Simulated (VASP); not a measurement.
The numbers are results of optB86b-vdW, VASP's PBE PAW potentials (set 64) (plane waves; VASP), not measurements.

VASP ran on this input.

File KPOINTS:
```
k-points along high-symmetry lines
15
Line-mode
Reciprocal
  0.000000   0.000000   0.000000 ! GAMMA
  0.000000   0.500000   0.000000 ! X

  0.000000   0.500000   0.000000 ! X
  0.500000   0.500000   0.000000 ! M

  0.500000   0.500000   0.000000 ! M
  0.000000   0.000000   0.000000 ! GAMMA

  0.000000   0.000000   0.000000 ! GAMMA
  0.500000   0.500000   0.500000 ! R

  0.500000   0.500000   0.500000 ! R
  0.000000   0.500000   0.000000 ! X

  0.500000   0.500000   0.500000 ! R
  0.500000   0.500000   0.000000 ! M
```

INCAR:
```
SIGMA  =  0.05   # width (eV)
PREC  =  Accurate
GGA  =  MK
LCHARG  =  F
LUSE_VDW  =  T
LORBIT  =  11   # lm-projected
ALGO  =  Normal
LWAVE  =  F
PARAM1  =  0.1234
SYSTEM  =  CoGa
EDIFF  =  1E-7   # SCF stop (eV)
NELM  =  100
LREAL  =  F   # projection in real space or not
ENCUT  =  520   # plane-wave cut-off (eV)
LMAXMIX  =  4   # l cut-off of mixed one-centre charges
ISMEAR  =  0   # Gaussian
PARAM2  =  1.0
AGGAC  =  0.0
LASPH  =  T   # aspherical one-centre terms
ICHARG  =  11
```

File POSCAR:
```
CoGa
1
    2.8562720854     0.0000000000     0.0000000000
    0.0000000000     2.8562720854     0.0000000000
    0.0000000000     0.0000000000     2.8562720854
Ga Co
1 1
Direct
  0.5000000000   0.5000000000   0.5000000000
  0.0000000000   0.0000000000   0.0000000000
```

POTCAR, in this order: Ga_d Co (PBE.64 set). Program: vasp_std. Read from the step before: CHGCAR.

The run wrote:

OSZICAR:
```
       N       E                     dE             d eps       ncg     rms          rms(c)
DAV:   1     0.103260703272E+03    0.10326E+03   -0.11032E+04  2876   0.268E+03
DAV:   2     0.822211199178E+00   -0.10244E+03   -0.99804E+02  2777   0.348E+02
DAV:   3    -0.369885710020E+01   -0.45211E+01   -0.44883E+01  3400   0.793E+01
DAV:   4    -0.376235526483E+01   -0.63498E-01   -0.63486E-01  3663   0.840E+00
DAV:   5    -0.376370178526E+01   -0.13465E-02   -0.13465E-02  3553   0.103E+00
DAV:   6    -0.376374763590E+01   -0.45851E-04   -0.45850E-04  3891   0.148E-01
DAV:   7    -0.376374831523E+01   -0.67932E-06   -0.68010E-06  3561   0.169E-02
DAV:   8    -0.376374832191E+01   -0.66848E-08   -0.71211E-08  2695   0.195E-03
   1 F= -.37637483E+01 E0= -.37622597E+01  d E =-.297727E-02
```

### OUTCAR
```
 val. band max:       10.0194039535   @ k =   0.2500   0.5000   0.0000

 cond. band min:      10.0419093672   @ k =   0.2143   0.5000   0.0000



 k-point     1 :       0.0000    0.0000    0.0000
  band No.  band energies     occupation
      1      -5.3030      2.00000
      2      -5.3030      2.00000
      3      -4.9361      2.00000
      4      -4.9361      2.00000
      5      -4.9361      2.00000
      6      -2.2989      2.00000
      7       7.3478      2.00000
      8       7.3478      2.00000
      9       9.2021      2.00000
     10       9.2021      2.00000
     11       9.2021      2.00000
     12      15.2326      0.00000
     13      15.2326      0.00000
     14      15.2326      0.00000
     15      21.2510      0.00000

 k-point     2 :       0.0000    0.0357    0.0000
  band No.  band energies     occupation
      1      -5.3023      2.00000
      2      -5.2994      2.00000
      3      -4.9374      2.00000
      4      -4.9374      2.00000
      5      -4.9358      2.00000
      6      -2.2744      2.00000
      7       7.3443      2.00000
      8       7.3505      2.00000
      9       9.1847      2.00000
     10       9.1847      2.00000
     11       9.2022      2.00000
     12      15.0243      0.00000
     13      15.2769      0.00000
     14      15.2769      0.00000
     15      21.2552      0.00000

 k-point     3 :       0.0000    0.0714    0.0000
  band No.  band energies     occupation
      1      -5.3001      2.00000
      2      -5.2887      2.00000
      3      -4.9413      2.00000
      4      -4.9413      2.00000
      5      -4.9349      2.00000
      6      -2.2008      2.00000
      7       7.3313      2.00000
      8       7.3585      2.00000
      9       9.1345      2.00000
     10       9.1345      2.00000
     11       9.2023      2.00000
     12      14.4842      0.00000
     13      15.4081      0.00000
     14      15.4081      0.00000
     15      21.2677      0.00000

...
```

The density is held fixed in this step, so its total energy and stress have no physical meaning.

The compound is CoGa in the CsCl type structure. It was relaxed first. The run is not spin-polarised, so no magnetic state was tried. It gives a metal: the band edges in OUTCAR are only the highest filled and lowest empty levels among the sampled k-points, and their small spacing is not a band gap.
